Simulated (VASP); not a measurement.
# TiAs (P4/mmm) in VASP: further runs, part 2 of 2

VASP 6.6.1. The steps go on from the part before.

## 4. Single point, PBEsol

This run uses another cell than the first one, of 16.73 Å³/atom.

Input file INCAR:

```
SYSTEM = TiAs
PREC = Accurate ; ENCUT = 500
EDIFF = 1E-6 ; ISMEAR = -1
SIGMA = 0.05 ; LREAL = .FALSE.
LASPH = .TRUE. ; NELM = 120
ALGO = Normal ; ISIF = 2
LWAVE = .FALSE. ; LCHARG = .FALSE.
GGA = PS ; NBANDS = 16
GGA_COMPAT = .FALSE.
```

Input file KPOINTS:

```
regular mesh
0
G
  8 8 9
  0 0 0
```

Input file POSCAR:

```
TiAs
1.0
    3.5005363201      0.0000000000      0.0000000000
    0.0000000000      3.5005363201      0.0000000000
    0.0000000000      0.0000000000      2.7307712594
Ti As
1 1
Direct
    0.0000000000      0.0000000000      0.0000000000
    0.5000000000      0.5000000000      0.0000000000
```

Potentials or basis: VASP PAW PBE potentials, release 64 (Ti_sv, As).

Started as:

```sh
$ cat potpaw_PBE.64/Ti_sv/POTCAR potpaw_PBE.64/As/POTCAR > POTCAR
$ mpirun -np 1 vasp_std > vasp.out
```

OUTCAR:

```text
SYSTEM = TiAs
   PREC = Accurate
   ENCUT = 500
   EDIFF = 1E-6
   ISMEAR = -1
   LREAL = .FALSE.
   LASPH = .TRUE.
   NELM = 120
   ISIF = 2
   GGA = PS

 ion  position               nearest neighbor table
   1  0.000  0.000  0.000-   2 2.48   2 2.48   2 2.48   2 2.48
   2  0.500  0.500  0.000-   1 2.48   1 2.48   1 2.48   1 2.48

  LATTYP: Found a simple tetragonal cell.
 ALAT       =     3.5005363201
 C/A-ratio  =     0.7801008216

  Lattice vectors:

 A1 = (   3.5005363201,   0.0000000000,   0.0000000000)
 A2 = (   0.0000000000,   3.5005363201,   0.0000000000)
 A3 = (   0.0000000000,   0.0000000000,   2.7307712594)

Analysis of symmetry for initial positions (statically):
=====================================================================
 Subroutine PRICEL returns:
 Original cell was already a primitive cell.

 Routine SETGRP: Setting up the symmetry group for a
 simple tetragonal supercell.

 Subroutine GETGRP returns: Found 16 space group operations
 (whereof 16 operations were pure point group operations)
 out of a pool of 16 trial point group operations.

The static configuration has the point symmetry D_4h.

Analysis of symmetry for dynamics (positions and initial velocities):
=====================================================================
 Subroutine PRICEL returns:
 Original cell was already a primitive cell.

 Routine SETGRP: Setting up the symmetry group for a
 simple tetragonal supercell.

 Subroutine GETGRP returns: Found 16 space group operations
 (whereof 16 operations were pure point group operations)
 out of a pool of 16 trial point group operations.

The dynamic configuration has the point symmetry D_4h.

 Subroutine INISYM returns: Found 16 space group operations
 (whereof 16 operations are pure point group operations),
 and found     1 'primitive' translations

[... 111 lines left out ...]
   IALGO  =     38    algorithm
   IMIX   =      4    mixing-type and parameters
     AMIX     =   0.40;   BMIX     =  1.00
     AMIX_MAG =   1.60;   BMIX_MAG =  1.00
  volume/ion in A,a.u.               =      16.73       112.91
  Fermi-wavevector in a.u.,A,eV,Ry     =   1.306290  2.468530 23.216898  1.706394
  Thomas-Fermi vector in A             =   2.437102
   LORBIT       =      0    0 simple, 1 ext, 2 COOP (PROOUT), +10 PAW based schemes
   GGA     = PS    functional components
   LHFCALC =     F    Hartree Fock is set to
   AEXX    =    0.0000 exact exchange contribution
   IVDW    =     0    specifies the selected vdW correction
   LEPSILON=     F    determine dielectric tensor
   LRPA    =     F    only Hartree local field effects (RPA)
 non-spin polarized calculation
  energy-cutoff  :      500.00
  volume of cell :       33.46
 maximum number of plane-waves:       862
 NGX is ok and might be reduce to    28
   NGX = 13   NGY = 13   NGZ =  9

 number of electron      17.0000001 magnetization

 Free energy of the ion-electron system (eV)
  ---------------------------------------------------
  ext. energy  EPLUGINS =         0.00000000
  ---------------------------------------------------
  free energy    TOTEN  =       -13.87778582 eV

  energy without entropy =      -13.85905033  energy(sigma->0) =      -13.86841808

 E-fermi :   8.3117     XC(G=0): -11.4847

 val. band max:        8.3097357554   @ k =   0.5000   0.3750   0.3333
 cond. band min:       8.3209370483   @ k =   0.5000   0.1250   0.3333
 fundamental gap:      0.0112012928
 Fermi energy:         8.3116892368

 k-point     1 :       0.0000    0.0000    0.0000
  band No.  band energies     occupation
      1     -48.4459      2.00000
      2     -24.8999      2.00000
      3     -24.8999      2.00000
      4     -24.3914      2.00000
      5      -5.4836      2.00000
      6       6.3295      2.00000
[... 433 lines left out ...]
      3     -24.8872      2.00000
      4     -24.4613      2.00000
      5      -3.9004      2.00000
      6       1.8747      2.00000
[... 8 lines left out ...]
     15      15.6872      0.00000
     16      19.4800      0.00000

 [... further k-points ...]

------------------------ aborting loop because EDIFF is reached ----------------------------------------

  FORCE on cell =-STRESS in cart. coord.  units (eV):
  Direction    XX          YY          ZZ          XY          YZ          ZX
  --------------------------------------------------------------------------------------
  -------------------------------------------------------------------------------------
  Total        2.1611845      2.1611845      2.1231159      0.0000000     -0.0000000      0.0000000
  in kB      103.4779753    103.4779753    101.6552448      0.0000000     -0.0000000      0.0000000
  external PRESSURE =     102.8703985 kB  Pullay stress =       0.0000000 kB

 VOLUME and BASIS-vectors are now :
 -----------------------------------------------------------------------------
  energy-cutoff  :      500.00
  volume of cell :       33.46
      direct lattice vectors                 reciprocal lattice vectors
     3.500536320  0.000000000  0.000000000     0.285670511  0.000000000  0.000000000
     0.000000000  3.500536320  0.000000000     0.000000000  0.285670511  0.000000000
     0.000000000  0.000000000  2.730771259     0.000000000  0.000000000  0.366196911

 POSITION                                       TOTAL-FORCE (eV/Angst)
 -----------------------------------------------------------------------------------
      0.00000      0.00000      0.00000         0.000000      0.000000      0.000000
      1.75027      1.75027      0.00000         0.000000      0.000000      0.000000
 -----------------------------------------------------------------------------------
    total drift:                               -0.000000     -0.000000     -0.000000

  FREE ENERGIE OF THE ION-ELECTRON SYSTEM (eV)
  ---------------------------------------------------
  free  energy   TOTEN  =       -13.8777858222 eV

  energy  without entropy=      -13.8590503342  energy(sigma->0) =      -13.86841808
```

OSZICAR:

```text
N       E                     dE             d eps       ncg     rms          rms(c)
DAV:   1     0.125989482384E+03    0.12599E+03   -0.77505E+03  2400   0.106E+03
DAV:   2    -0.769121446856E+01   -0.13368E+03   -0.12732E+03  2584   0.304E+02
DAV:   3    -0.151939953661E+02   -0.75028E+01   -0.73752E+01  3448   0.695E+01
DAV:   4    -0.153513472582E+02   -0.15735E+00   -0.15709E+00  2848   0.932E+00
DAV:   5    -0.153562717683E+02   -0.49245E-02   -0.49243E-02  3360   0.141E+00    0.109E+01
DAV:   6    -0.141164669976E+02    0.12398E+01   -0.65472E+00  2888   0.285E+01    0.405E+00
DAV:   7    -0.138926595037E+02    0.22381E+00   -0.76387E-01  2704   0.106E+01    0.277E+00
DAV:   8    -0.138850935306E+02    0.75660E-02   -0.14175E-01  3040   0.403E+00    0.781E-01
DAV:   9    -0.138778976617E+02    0.71959E-02   -0.36286E-02  2784   0.245E+00    0.228E-01
DAV:  10    -0.138778712806E+02    0.26381E-04   -0.17955E-03  2808   0.418E-01    0.802E-02
DAV:  11    -0.138777812907E+02    0.89990E-04   -0.39324E-04  2936   0.219E-01    0.359E-02
DAV:  12    -0.138777870732E+02   -0.57825E-05   -0.26832E-05  2824   0.484E-02    0.141E-02
DAV:  13    -0.138777858280E+02    0.12452E-05   -0.31193E-06  2880   0.197E-02    0.567E-03
DAV:  14    -0.138777858222E+02    0.57814E-08   -0.65898E-07  1464   0.904E-03
   1 F= -.13877786E+02 E0= -.13868418E+02  d E =-.187355E-01
```

Run time: 44 s. Hardware: 1 thread of Intel Xeon 8481C, shared host; peak memory 0.17 GiB.

Results:

```yaml
Free_energy: -13.8778 eV
Pressure: 10.3 GPa
Band_gap_on_the_k_mesh: zero (an odd number of electrons rules out a gap without spin polarisation)
```

Stress tensor (GPa, compression positive):
```
10.35  0.00  0.00
 0.00 10.35  0.00
 0.00  0.00 10.17
```

Levels at points of the mesh, in eV from the Fermi level:
```
           k point  band 5  band 6  band 7  band 8  band 9  band 10  band 11  band 12
(0.00, 0.00, 0.00)  -13.80   -1.98   -1.68   -1.34   -1.34     0.32     2.37     2.37
(0.50, 0.00, 0.00)  -12.45   -6.87   -3.60   -1.35    1.39     1.48     2.43     4.42
(0.50, 0.50, 0.00)  -12.30   -4.94   -4.94   -1.47    1.77     2.00     2.00     2.19
```

Caveat: the cell stands under pressure; the PAW data sets were made with another functional, which shifts forces and pressure a little; an odd number of electrons without spin polarisation forces a metal; a magnetic or distorted state may lie lower.

## 5. Single point, PBE

This run uses another cell than the first one, of 19.08 Å³/atom.

Input file INCAR:

```
SYSTEM = TiAs
ALGO     = Normal         ! electronic algorithm
EDIFF    = 1E-6           ! SCF threshold, eV
ENCUT    = 500            ! plane-wave cutoff, eV
GGA      = PE             ! functional
GGA_COMPAT= .False.      
ISIF     = 2              ! what is computed and relaxed
ISMEAR   = -1             ! smearing method
LASPH    = .True.         ! aspherical terms in the spheres
LCHARG   = .False.        ! write CHGCAR
LREAL    = .False.        ! projectors in reciprocal space
LWAVE    = .False.        ! write WAVECAR
NBANDS   = 16             ! bands
NELM     = 120            ! most SCF steps
PREC     = Accurate       ! precision mode
SIGMA    = 0.05           ! smearing width, eV
```

Input file KPOINTS:

```
k-points
0
Gamma
  8 8 9
  0 0 0
```

Input file POSCAR:

```
TiAs
1.0
    3.6253603606      0.0000000000      0.0000000000
    0.0000000000      3.6253603606      0.0000000000
    0.0000000000      0.0000000000      2.9039762865
Ti As
1 1
Direct
    0.0000000000      0.0000000000      0.0000000000
    0.5000000000      0.5000000000      0.0000000000
```

Started as:

```sh
$ cat potpaw_PBE.64/Ti_sv/POTCAR potpaw_PBE.64/As/POTCAR > POTCAR
$ mpirun -np 1 vasp_std > vasp.out
```

Wall time 37 s (1 thread of Intel Xeon (Emerald Rapids), shared host); peak memory 0.18 GiB.

It converged, with:

| Quantity | Value |
| --- | --- |
| Free energy | -12.9880 eV |
| Pressure | 0.1 GPa |
| Band gap on the k mesh | zero (an odd number of electrons rules out a gap without spin polarisation) |

Stress tensor (GPa, compression positive):
```
0.13 0.00 0.00
0.00 0.13 0.00
0.00 0.00 0.04
```

Levels at points of the mesh, in eV from the Fermi level:
```tsv
k point	band 6	band 7	band 8	band 9	band 10	band 11
(0.00, 0.00, 0.00)	-1.61	-1.55	-1.28	-1.28	0.21	1.87
(0.50, 0.00, 0.00)	-6.27	-3.26	-1.19	0.91	1.23	1.92
(0.50, 0.50, 0.00)	-4.54	-4.54	-1.33	1.46	1.54	1.54
```

Caveat: an odd number of electrons without spin polarisation forces a metal; a magnetic or distorted state may lie lower.

## 6. Summary

```tsv
level	cell	gap on the mesh (eV)	pressure (GPa)
PBE	a = 3.634, b = 3.634, c = 2.846 Å, 2 atoms	none	0.9
PBEsol+D3(BJ)	a = 3.537, b = 3.537, c = 2.786 Å, 2 atoms	none	0.2
PBEsol	a = 3.501, b = 3.501, c = 2.731 Å, 2 atoms	none	10.3
PBE	a = 3.625, b = 3.625, c = 2.904 Å, 2 atoms	none	0.1
```

Alike in all rows: task single point; potentials or basis VASP PAW PBE potentials, release 64 (Ti_sv, As); no spin polarisation; k mesh 8 × 8 × 9; cutoff (eV) 500; smearing fermi-dirac 0.05 eV.

Caveats: an odd number of electrons without spin polarisation forces a metal; a magnetic or distorted state may lie lower; the PAW data sets were made with another functional, which shifts forces and pressure a little (at least some runs); the cell stands under pressure (at least some runs).

Total energies depend on the potentials used, so only differences within one code and one set of settings carry meaning.

The gap in the log of VASP goes by the Fermi energy; the results here count the filled bands.